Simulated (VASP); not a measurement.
Method: PBE GGA with spin-orbit coupling, VASP's PBE PAW potentials (set 64) (plane waves; VASP).

VASP ran on this input.

### POSCAR
```
Se
1
    4.5471650000     0.0000000000     0.0000000000
   -2.2735830000     3.9379610000     0.0000000000
    0.0000000000     0.0000000000     5.0256010000
Se
3
Direct
  0.2178900000   0.0000000000   0.3333330000
  0.0000000000   0.2178900000   0.6666670000
  0.7821100000   0.7821100000   0.0000000000
```

**INCAR**
```
SYSTEM = Se
PREC = Accurate
ENCUT = 300
EDIFF = 1E-6
NELM = 100
ALGO = Normal
LREAL = .FALSE.
LASPH = .TRUE.
ISMEAR = 0
SIGMA = 0.01
GGA = PE
LMAXMIX = 4
LWAVE = .FALSE.
LCHARG = .FALSE.
ISIF = 2
LSORBIT = .TRUE.
LNONCOLLINEAR = .TRUE.
MAGMOM = 0.0 0.0 0.0 0.0 0.0 0.0 0.0 0.0 0.0
GGA_COMPAT = .FALSE.
LORBIT = 11
```

File KPOINTS:
```
Regular mesh
0
gamma
 7 7 6
```

POTCAR, in this order: Se (PBE.64 set). Program: vasp_ncl.

What VASP printed:

OSZICAR:
```
       N       E                     dE             d eps       ncg     rms          rms(c)
DAV:   1     0.738484840725E+02    0.73848E+02   -0.52726E+03  3016   0.736E+02
DAV:   2    -0.489004251870E+01   -0.78739E+02   -0.76521E+02  4062   0.162E+02
DAV:   3    -0.106059472324E+02   -0.57159E+01   -0.56748E+01  3660   0.482E+01
DAV:   4    -0.106647768380E+02   -0.58830E-01   -0.58754E-01  3424   0.575E+00
DAV:   5    -0.106654191499E+02   -0.64231E-03   -0.64214E-03  3560   0.574E-01    0.652E+00
DAV:   6    -0.106001362158E+02    0.65283E-01   -0.40812E-02  3234   0.146E+00    0.403E+00
DAV:   7    -0.105774028474E+02    0.22733E-01   -0.75423E-02  3192   0.195E+00    0.855E-01
DAV:   8    -0.105776881359E+02   -0.28529E-03   -0.50166E-03  3270   0.488E-01    0.181E-01
DAV:   9    -0.105774175240E+02    0.27061E-03   -0.13743E-03  3208   0.253E-01    0.732E-02
DAV:  10    -0.105775738789E+02   -0.15635E-03   -0.32093E-04  3364   0.120E-01    0.234E-02
DAV:  11    -0.105775874468E+02   -0.13568E-04   -0.10819E-05  3454   0.236E-02    0.103E-02
DAV:  12    -0.105775926044E+02   -0.51576E-05   -0.47489E-06  3158   0.158E-02    0.405E-03
DAV:  13    -0.105775934388E+02   -0.83443E-06   -0.74204E-07  1992   0.620E-03
   1 F= -.10577593E+02 E0= -.10577593E+02  d E =-.199850E-43  mag=    -0.0000    -0.0000     0.0000
```

### OUTCAR
```
------------------------ aborting loop because EDIFF is reached ----------------------------------------
  FORCE on cell =-STRESS in cart. coord.  units (eV):
  Direction    XX          YY          ZZ          XY          YZ          ZX
  --------------------------------------------------------------------------------------
  Total        0.0741521      0.0741521      0.2377847     -0.0000000     -0.0000000     -0.0000000
  in kB        1.3201825      1.3201829      4.2334491     -0.0000002     -0.0000000     -0.0000000
  external PRESSURE =       2.2912715 kB  Pullay stress =       0.0000000 kB
  volume of cell :       89.99
      direct lattice vectors                 reciprocal lattice vectors
     4.547165000  0.000000000  0.000000000     0.219917245  0.126969289  0.000000000
    -2.273583000  3.937961000  0.000000000     0.000000000  0.253938523  0.000000000
     0.000000000  0.000000000  5.025601000     0.000000000  0.000000000  0.198981177
 POSITION                                       TOTAL-FORCE (eV/Angst)
 -----------------------------------------------------------------------------------
      0.99078      0.00000      1.67520         0.048164     -0.000000      0.000000
     -0.49539      0.85804      3.35040        -0.024082      0.041712     -0.000000
      1.77819      3.07992      0.00000        -0.024082     -0.041712     -0.000000
 -----------------------------------------------------------------------------------
    total drift:                               -0.000097     -0.000167      0.000000
  FREE ENERGIE OF THE ION-ELECTRON SYSTEM (eV)
  ---------------------------------------------------
  free  energy   TOTEN  =       -10.5775934388 eV

  energy  without entropy=      -10.5775934388  energy(sigma->0) =      -10.57759344

 total charge

# of ion       s       p       d       tot
------------------------------------------
    1        1.509   2.169   0.051   3.729
    2        1.509   2.169   0.051   3.729
    3        1.509   2.169   0.051   3.729
--------------------------------------------------
tot          4.528   6.506   0.154  11.188

 magnetization (x)

# of ion       s       p       d       tot
------------------------------------------
    1        0.000   0.000  -0.000   0.000
    2       -0.000  -0.000   0.000  -0.000
    3       -0.000  -0.000   0.000  -0.000
--------------------------------------------------
tot          0.000   0.000   0.000   0.000

 magnetization (y)

# of ion       s       p       d       tot
------------------------------------------
    1        0.000   0.000   0.000   0.000
    2        0.000   0.000  -0.000   0.000
    3       -0.000  -0.000   0.000  -0.000
--------------------------------------------------
tot          0.000  -0.000   0.000  -0.000

 magnetization (z)

# of ion       s       p       d       tot
------------------------------------------
    1       -0.000  -0.000   0.000  -0.000
    2        0.000   0.000   0.000   0.000
    3        0.000  -0.000  -0.000  -0.000
--------------------------------------------------
tot         -0.000  -0.000  -0.000  -0.000

 Ion:    1  E_soc:     -0.0457431

 Ion:    2  E_soc:     -0.0457431

 Ion:    3  E_soc:     -0.0457431
```
(Selected blocks of OUTCAR.)

The structure comes from a computed database's Se entry; how it stands against other phases isn't given here. The cell was not relaxed at this level. The stress holds an uncorrected Pulay error from the finite plane-wave cutoff (300 eV): the zero printed as "Pullay stress" only echoes the input's PSTRESS, which is unset, and is no estimate of that error. The run is one of a series of settings (GGA_COMPAT = .FALSE., LNONCOLLINEAR = .TRUE., LSORBIT = .TRUE., MAGMOM = 0.0 0.0 0.0 0.0 0.0 0.0 0.0 0.0 0.0, program vasp_ncl against the base run), some of them coarse on purpose.
